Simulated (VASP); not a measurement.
These are LDA (Ceperley-Alder, Perdew-Zunger), VASP's LDA PAW potentials (set 64) (plane waves; VASP 6.6.1) values and carry that method's errors. Each cell was relaxed at this level, without spin-orbit coupling.

### Question
Which of these comes out without a gap?
A. Na2S, Fm-3m (225)
B. MgS, Fm-3m (225)
C. In, I4/mmm (139)
D. GaAs, F-43m (216)

### Answer
C, In, I4/mmm (139). The others have gaps of 2.66 eV (MgS, Fm-3m (225)), 0.53 eV (GaAs, F-43m (216)), 2.52 eV (Na2S, Fm-3m (225)).
